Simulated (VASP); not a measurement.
All values below come from PBEsol GGA, VASP's PBE PAW potentials (set 64) (plane waves; VASP).

A VASP calculation is set up with these files.

INCAR:
```
EDIFFG  =  -0.01   # ionic stop
ENCUT  =  400   # plane-wave cut-off (eV)
NSW  =  60   # most ionic steps
NELM  =  100   # most electronic steps
LREAL  =  F   # projection in real space or not
ISMEAR  =  0   # Gaussian
SIGMA  =  0.05
ALGO  =  Normal   # blocked Davidson
LMAXMIX  =  4
EDIFF  =  1E-6   # SCF stop (eV)
LCHARG  =  F
PREC  =  Accurate
ISIF  =  3
IBRION  =  2   # conjugate gradients
GGA  =  PS   # PBEsol
LWAVE  =  F
LASPH  =  T   # aspherical one-centre terms
SYSTEM  =  SnS2
```

**KPOINTS**
```
Automatic mesh
0
Gamma
8 8 4
```

### POSCAR
```
SnS2
1
    1.8250000000    -3.1609930000     0.0000000000
    1.8250000000     3.1609930000     0.0000000000
    0.0000000000     0.0000000000     5.9000000000
Sn S
1 2
Direct
  0.0000000000   0.0000000000   0.0000000000
  0.3333330000   0.6666670000   0.2500000000
  0.6666670000   0.3333330000   0.7500000000
```

POTCAR, in this order: Sn_d S (PBE.64 set). Program: vasp_std.

The run wrote:

### OUTCAR
```
 ion  position               nearest neighbor table
   1  0.000  0.000  0.000-   2 2.57   3 2.57   3 2.57   2 2.57   3 2.57   2 2.57
   2  0.333  0.667  0.250-   1 2.57   1 2.57   1 2.57
   3  0.667  0.333  0.750-   1 2.57   1 2.57   1 2.57
  LATTYP: Found a hexagonal cell.
 ALAT       =     3.6500002392
 C/A-ratio  =     1.6164382502
 Subroutine PRICEL returns:
 Original cell was already a primitive cell.
 Subroutine GETGRP returns: Found 12 space group operations
The static configuration has the point symmetry D_3d.
The dynamic configuration has the point symmetry D_3d.
 Subroutine INISYM returns: Found 12 space group operations
 Subroutine IBZKPT returns following result:
 Found     35 irreducible k-points:

 Following reciprocal coordinates:
            Coordinates               Weight
  0.000000  0.000000  0.000000      1.000000
  0.125000  0.000000  0.000000      6.000000
  0.250000  0.000000  0.000000      6.000000
  0.375000  0.000000  0.000000      6.000000
  0.500000  0.000000  0.000000      3.000000
  0.125000  0.125000  0.000000      6.000000
  0.250000  0.125000  0.000000     12.000000
  0.375000  0.125000  0.000000     12.000000
  0.250000  0.250000  0.000000      6.000000
  0.375000  0.250000  0.000000      6.000000
  0.000000  0.000000  0.250000      2.000000
  0.125000  0.000000  0.250000      6.000000
  0.000000  0.125000  0.250000      6.000000
  0.250000  0.000000  0.250000      6.000000
  0.000000  0.250000  0.250000      6.000000
  0.375000  0.000000  0.250000      6.000000
  0.000000  0.375000  0.250000      6.000000
  0.500000  0.000000  0.250000      6.000000
  0.125000  0.125000  0.250000     12.000000
  0.250000  0.125000  0.250000     12.000000
 -0.125000  0.375000  0.250000     12.000000
  0.375000  0.125000  0.250000     12.000000
...
```

### OSZICAR
```
...
DAV:   2    -0.142691288047E+02    0.13214E-03   -0.27493E-04  1544   0.289E-01    0.360E-02
DAV:   3    -0.142690900056E+02    0.38799E-04   -0.12293E-04  1507   0.180E-01    0.882E-03
DAV:   4    -0.142690885847E+02    0.14209E-05   -0.64752E-06  1295   0.260E-02    0.505E-03
DAV:   5    -0.142690872749E+02    0.13098E-05   -0.33532E-07   674   0.826E-03    0.143E-03
DAV:   6    -0.142690869266E+02    0.34829E-06   -0.23145E-07   649   0.575E-03
   3 F= -.14269087E+02 E0= -.14269087E+02  d E =-.198297E-03
       N       E                     dE             d eps       ncg     rms          rms(c)
DAV:   1    -0.142693093498E+02   -0.22207E-03   -0.86270E-03  1326   0.906E-01    0.664E-02
DAV:   2    -0.142692505474E+02    0.58802E-04   -0.49827E-04  1423   0.265E-01    0.336E-02
DAV:   3    -0.142692251000E+02    0.25447E-04   -0.48520E-05  1520   0.103E-01    0.160E-02
DAV:   4    -0.142692201027E+02    0.49973E-05   -0.12767E-05  1797   0.445E-02    0.562E-03
DAV:   5    -0.142692192983E+02    0.80447E-06   -0.77285E-07   698   0.971E-03
   4 F= -.14269219E+02 E0= -.14269219E+02  d E =-.132372E-03
       N       E                     dE             d eps       ncg     rms          rms(c)
DAV:   1    -0.142703744876E+02   -0.11544E-02   -0.77692E-02  1323   0.273E+00    0.201E-01
DAV:   2    -0.142698393104E+02    0.53518E-03   -0.44812E-03  1406   0.791E-01    0.101E-01
DAV:   3    -0.142696106837E+02    0.22863E-03   -0.42782E-04  1523   0.305E-01    0.486E-02
DAV:   4    -0.142695677407E+02    0.42943E-04   -0.11813E-04  1790   0.137E-01    0.165E-02
DAV:   5    -0.142695641040E+02    0.36367E-05   -0.10985E-05  1707   0.299E-02    0.566E-03
DAV:   6    -0.142695635381E+02    0.56585E-06   -0.50673E-07   735   0.747E-03
   5 F= -.14269564E+02 E0= -.14269564E+02  d E =-.476611E-03
       N       E                     dE             d eps       ncg     rms          rms(c)
DAV:   1    -0.142732035924E+02   -0.36395E-02   -0.31006E-01  1307   0.546E+00    0.404E-01
DAV:   2    -0.142711189932E+02    0.20846E-02   -0.18220E-02  1428   0.158E+00    0.204E-01
DAV:   3    -0.142702091467E+02    0.90985E-03   -0.16584E-03  1503   0.598E-01    0.995E-02
DAV:   4    -0.142700310414E+02    0.17811E-03   -0.50006E-04  1785   0.283E-01    0.325E-02
DAV:   5    -0.142700202155E+02    0.10826E-04   -0.48209E-05  1673   0.621E-02    0.112E-02
DAV:   6    -0.142700190278E+02    0.11877E-05   -0.25004E-06  1253   0.148E-02    0.322E-03
DAV:   7    -0.142700187630E+02    0.26479E-06   -0.54245E-07   696   0.107E-02
   6 F= -.14270019E+02 E0= -.14270019E+02  d E =-.931836E-03
       N       E                     dE             d eps       ncg     rms          rms(c)
DAV:   1    -0.142825820369E+02   -0.12563E-01   -0.12372E+00  1314   0.109E+01    0.820E-01
DAV:   2    -0.142744044457E+02    0.81776E-02   -0.72336E-02  1451   0.312E+00    0.408E-01
DAV:   3    -0.142708208258E+02    0.35836E-02   -0.63199E-03  1502   0.115E+00    0.205E-01
DAV:   4    -0.142700543641E+02    0.76646E-03   -0.21001E-03  1789   0.590E-01    0.626E-02
DAV:   5    -0.142700194316E+02    0.34933E-04   -0.21158E-04  1661   0.130E-01    0.208E-02
DAV:   6    -0.142700173153E+02    0.21163E-05   -0.10642E-05  1643   0.279E-02    0.640E-03
DAV:   7    -0.142700169300E+02    0.38533E-06   -0.16344E-06   898   0.180E-02
   7 F= -.14270017E+02 E0= -.14270017E+02  d E =-.930003E-03
       N       E                     dE             d eps       ncg     rms          rms(c)
DAV:   1    -0.142730403772E+02   -0.30231E-02   -0.27352E-01  1322   0.505E+00    0.369E-01
DAV:   2    -0.142711032642E+02    0.19371E-02   -0.15773E-02  1426   0.148E+00    0.184E-01
DAV:   3    -0.142702866491E+02    0.81662E-03   -0.15993E-03  1506   0.589E-01    0.867E-02
DAV:   4    -0.142701668576E+02    0.11979E-03   -0.38524E-04  1810   0.238E-01    0.337E-02
DAV:   5    -0.142701628719E+02    0.39858E-05   -0.31350E-05  1727   0.507E-02    0.137E-02
DAV:   6    -0.142701631271E+02   -0.25524E-06   -0.22592E-06  1237   0.179E-02
   8 F= -.14270163E+02 E0= -.14270163E+02  d E =-.107620E-02
       N       E                     dE             d eps       ncg     rms          rms(c)
DAV:   1    -0.142712786429E+02   -0.11158E-02   -0.44964E-02  1420   0.233E+00    0.182E-01
DAV:   2    -0.142706102402E+02    0.66840E-03   -0.30007E-03  1486   0.739E-01    0.964E-02
DAV:   3    -0.142703657494E+02    0.24449E-03   -0.50952E-04  1481   0.327E-01    0.422E-02
DAV:   4    -0.142703366124E+02    0.29137E-04   -0.72428E-05  1761   0.984E-02    0.148E-02
DAV:   5    -0.142703332023E+02    0.34101E-05   -0.81995E-06  1684   0.304E-02    0.610E-03
DAV:   6    -0.142703324228E+02    0.77948E-06   -0.99901E-07   736   0.122E-02
   9 F= -.14270332E+02 E0= -.14270332E+02  d E =-.169296E-03
       N       E                     dE             d eps       ncg     rms          rms(c)
DAV:   1    -0.142768356963E+02   -0.65025E-02   -0.29813E-01  1420   0.603E+00    0.465E-01
DAV:   2    -0.142724062994E+02    0.44294E-02   -0.19870E-02  1495   0.188E+00    0.249E-01
DAV:   3    -0.142707932552E+02    0.16130E-02   -0.32971E-03  1484   0.818E-01    0.111E-01
DAV:   4    -0.142706001646E+02    0.19309E-03   -0.48992E-04  1749   0.258E-01    0.368E-02
DAV:   5    -0.142705827473E+02    0.17417E-04   -0.55970E-05  1794   0.799E-02    0.144E-02
DAV:   6    -0.142705810118E+02    0.17355E-05   -0.71902E-06  1521   0.304E-02    0.302E-03
DAV:   7    -0.142705809898E+02    0.22050E-07   -0.65078E-07   710   0.702E-03
  10 F= -.14270581E+02 E0= -.14270581E+02  d E =-.417863E-03
       N       E                     dE             d eps       ncg     rms          rms(c)
DAV:   1    -0.142949677330E+02   -0.24387E-01   -0.11814E+00  1412   0.121E+01    0.928E-01
DAV:   2    -0.142776759570E+02    0.17292E-01   -0.78952E-02  1582   0.365E+00    0.494E-01
DAV:   3    -0.142712859483E+02    0.63900E-02   -0.12216E-02  1480   0.154E+00    0.227E-01
DAV:   4    -0.142704610155E+02    0.82493E-03   -0.19672E-03  1724   0.538E-01    0.716E-02
DAV:   5    -0.142704045540E+02    0.56462E-04   -0.22341E-04  1808   0.150E-01    0.262E-02
DAV:   6    -0.142704009729E+02    0.35811E-05   -0.23247E-05  1535   0.530E-02    0.603E-03
DAV:   7    -0.142704014740E+02   -0.50103E-06   -0.29015E-06  1276   0.150E-02
  11 F= -.14270401E+02 E0= -.14270401E+02  d E =-.238347E-03
       N       E                     dE             d eps       ncg     rms          rms(c)
DAV:   1    -0.142831809501E+02   -0.12780E-01   -0.59374E-01  1427   0.833E+00    0.656E-01
DAV:   2    -0.142741788266E+02    0.90021E-02   -0.39746E-02  1479   0.261E+00    0.345E-01
DAV:   3    -0.142709513248E+02    0.32275E-02   -0.68876E-03  1511   0.119E+00    0.151E-01
DAV:   4    -0.142706318222E+02    0.31950E-03   -0.89875E-04  1774   0.346E-01    0.576E-02
DAV:   5    -0.142706114196E+02    0.20403E-04   -0.96560E-05  1726   0.102E-01    0.278E-02
DAV:   6    -0.142706116493E+02   -0.22969E-06   -0.16017E-05  1512   0.477E-02    0.383E-03
DAV:   7    -0.142706122294E+02   -0.58007E-06   -0.23322E-06  1023   0.131E-02
  12 F= -.14270612E+02 E0= -.14270612E+02  d E =-.449102E-03
       N       E                     dE             d eps       ncg     rms          rms(c)
DAV:   1    -0.142713429295E+02   -0.73128E-03   -0.50498E-02  1193   0.155E+00    0.191E-01
DAV:   2    -0.142709658777E+02    0.37705E-03   -0.34249E-03  1323   0.671E-01    0.906E-02
DAV:   3    -0.142707616599E+02    0.20422E-03   -0.36295E-04  1656   0.212E-01    0.488E-02
DAV:   4    -0.142707225145E+02    0.39145E-04   -0.90620E-05  1725   0.123E-01    0.132E-02
DAV:   5    -0.142707209408E+02    0.15737E-05   -0.14963E-05  1800   0.386E-02    0.615E-03
DAV:   6    -0.142707210503E+02   -0.10948E-06   -0.15585E-06   803   0.119E-02
  13 F= -.14270721E+02 E0= -.14270721E+02  d E =-.108821E-03
```

**OUTCAR**
```
------------------------ aborting loop because EDIFF is reached ----------------------------------------
  FORCE on cell =-STRESS in cart. coord.  units (eV):
  Direction    XX          YY          ZZ          XY          YZ          ZX
  --------------------------------------------------------------------------------------
  Total       -0.0196441     -0.0196441     -0.0037187      0.0000000      0.0000000      0.0000000
  in kB       -0.4510586     -0.4510587     -0.0853874      0.0000000      0.0000000      0.0000000
  external PRESSURE =      -0.3291682 kB  Pullay stress =       0.0000000 kB
  volume of cell :       69.78
      direct lattice vectors                 reciprocal lattice vectors
     1.825556579 -3.161957023  0.000000000     0.273889074 -0.158129917 -0.000000000
     1.825556579  3.161957023 -0.000000000     0.273889074  0.158129917  0.000000000
     0.000000000 -0.000000000  6.044069476     0.000000000  0.000000000  0.165451440
  FREE ENERGIE OF THE ION-ELECTRON SYSTEM (eV)
  ---------------------------------------------------
  free  energy   TOTEN  =       -14.2707210503 eV

  energy  without entropy=      -14.2707210503  energy(sigma->0) =      -14.27072105

 reached required accuracy - stopping structural energy minimisation
```
(Selected blocks of OUTCAR.)

File CONTCAR:
```
SnS2
   1.00000000000000
     1.8255565786560068   -3.1619570227476745    0.0000000000000001
     1.8255565786560068    3.1619570227476745   -0.0000000000000001
     0.0000000000000000   -0.0000000000000001    6.0440694757621474
  Sn              S
     1     2
Direct
     0.0000000000000000    0.0000000000000000    1.0000000000000000
     0.3333330000000032    0.6666669999999968    0.2437935653207376
     0.6666669999999968    0.3333330000000032    0.7562064346792625
```

Energy and stress use the plane-wave basis of the starting cell. Without a dispersion term in the relaxation, distances and binding between the weakly bound layers, chains or molecules are unreliable, and so is what depends on them.

The compound is SnS2 in the 1T layered structure. This run relaxes it. Symmetry was kept, so distortions that lower it aren't found.
